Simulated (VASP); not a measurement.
VASP ran on this input.

### KPOINTS
```
Automatic mesh
0
Gamma
6 6 6
0 0 0
```

INCAR:
```
SYSTEM = HgSe
PREC = Accurate
ENCUT = 400
EDIFF = 1E-6
NELM = 40
ALGO = Normal
LREAL = .FALSE.
LASPH = .TRUE.
ISMEAR = 0
SIGMA = 0.05
GGA = PE
LMAXMIX = 6
LWAVE = .FALSE.
LCHARG = .FALSE.
ISIF = 2
```

### POSCAR
```
HgSe
1
    0.0000000000     3.1008000000     3.1008000000
    3.1008000000     0.0000000000     3.1008000000
    3.1008000000     3.1008000000     0.0000000000
Hg Se
1 2
Direct
  0.0000000000   0.0000000000   0.0000000000
  0.2500000000   0.2500000000   0.2500000000
  0.3000000000   0.3000000000   0.3000000000
```

POTCAR, in this order: Hg Se (PBE.64 set). Program: vasp_std.

The resulting files:

File standard output:
```
 POSCAR found type information on POSCAR HgSe
 POSCAR found :  2 types and       3 ions
 Reading from existing POTCAR
 Reading from existing POTCAR
 LDA part: xc-table for (Slater+PW92), standard interpolation

 -----------------------------------------------------------------------------
|                                                                             |
|           W    W    AA    RRRRR   N    N  II  N    N   GGGG   !!!           |
|           W    W   A  A   R    R  NN   N  II  NN   N  G    G  !!!           |
|           W    W  A    A  R    R  N N  N  II  N N  N  G       !!!           |
|           W WW W  AAAAAA  RRRRR   N  N N  II  N  N N  G  GGG   !            |
|           WW  WW  A    A  R   R   N   NN  II  N   NN  G    G                |
|           W    W  A    A  R    R  N    N  II  N    N   GGGG   !!!           |
|                                                                             |
|     The distance between some ions is very small. Please check the          |
|     nearest-neighbor list in the OUTCAR file.                               |
|     I HOPE YOU KNOW WHAT YOU ARE DOING!                                     |
|                                                                             |
 -----------------------------------------------------------------------------

 POSCAR, INCAR and KPOINTS ok, starting setup
 WAVECAR not read
 entering main loop
       N       E                     dE             d eps       ncg     rms          rms(c)
DAV:   1     0.714010413704E+03    0.71401E+03   -0.10567E+04  1040   0.112E+03
DAV:   2     0.563175398854E+03   -0.15084E+03   -0.14889E+03  1368   0.286E+02
DAV:   3     0.555400819447E+03   -0.77746E+01   -0.77230E+01  1192   0.663E+01
DAV:   4     0.555278417951E+03   -0.12240E+00   -0.12238E+00  1408   0.888E+00
DAV:   5     0.555276409068E+03   -0.20089E-02   -0.20089E-02  1280   0.108E+00    0.317E+02
DAV:   6     0.560842816956E+03    0.55664E+01   -0.17664E+00  1136   0.160E+01    0.196E+02
DAV:   7     0.563974874190E+03    0.31321E+01   -0.16477E+00  1040   0.118E+01    0.217E+00
DAV:   8     0.563991124277E+03    0.16250E-01   -0.81681E-02  1392   0.266E+00    0.176E+00
DAV:   9     0.563992026827E+03    0.90255E-03   -0.12558E-02  1264   0.677E-01    0.823E-01
DAV:  10     0.563992108197E+03    0.81370E-04   -0.23953E-03  1368   0.324E-01    0.542E-01
DAV:  11     0.563992157259E+03    0.49062E-04   -0.52379E-04  1336   0.206E-01    0.862E-02
DAV:  12     0.563992154476E+03   -0.27840E-05   -0.26417E-05  1320   0.536E-02    0.851E-02
DAV:  13     0.563992157660E+03    0.31841E-05   -0.32880E-06  1224   0.130E-02    0.226E-02
DAV:  14     0.563992158182E+03    0.52193E-06   -0.23851E-06   880   0.894E-03
   1 F= 0.56399216E+03 E0= 0.56399322E+03  d E =-.212088E-02
```

File OUTCAR:
```
------------------------ aborting loop because EDIFF is reached ----------------------------------------
  FORCE on cell =-STRESS in cart. coord.  units (eV):
  Direction    XX          YY          ZZ          XY          YZ          ZX
  --------------------------------------------------------------------------------------
  Total      317.1364569    317.1364569    317.1364569    309.0482455    309.0482455    309.0482455
  in kB     8521.2928426   8521.2928426   8521.2928426   8303.9667777   8303.9667777   8303.9667777
  external PRESSURE =    8521.2928426 kB  Pullay stress =       0.0000000 kB
  volume of cell :       59.63
      direct lattice vectors                 reciprocal lattice vectors
     0.000000000  3.100800000  3.100800000    -0.161248710  0.161248710  0.161248710
     3.100800000  0.000000000  3.100800000     0.161248710 -0.161248710  0.161248710
     3.100800000  3.100800000  0.000000000     0.161248710  0.161248710 -0.161248710
 POSITION                                       TOTAL-FORCE (eV/Angst)
 -----------------------------------------------------------------------------------
      0.00000      0.00000      0.00000         0.256785      0.256785      0.256785
      1.55040      1.55040      1.55040     -1000.816755  -1000.816755  -1000.816755
      1.86048      1.86048      1.86048      1000.559970   1000.559970   1000.559970
 -----------------------------------------------------------------------------------
    total drift:                                0.000218      0.000218      0.000218
  FREE ENERGIE OF THE ION-ELECTRON SYSTEM (eV)
  ---------------------------------------------------
  free  energy   TOTEN  =       563.9921581815 eV

  energy  without entropy=      563.9942790665  energy(sigma->0) =      563.99321862
```
(Selected blocks of OUTCAR.)

### Question
From input and log, find the fault in this run and mend it.

### Answer
The cause: one atom is typed twice, on or next to the same site. The run ends without an error. To mend it, correct POSCAR.
**POSCAR**
```
HgSe
1
    0.0000000000     3.1008000000     3.1008000000
    3.1008000000     0.0000000000     3.1008000000
    3.1008000000     3.1008000000     0.0000000000
Hg Se
1 1
Direct
  0.0000000000   0.0000000000   0.0000000000
  0.2500000000   0.2500000000   0.2500000000
```
The mended run (PBE GGA, plane waves, VASP's PBE PAW potentials (set 64)) converges, and its OSZICAR ends with
```
   1 F= -.40724501E+01 E0= -.40722716E+01  d E =-.357089E-03
```
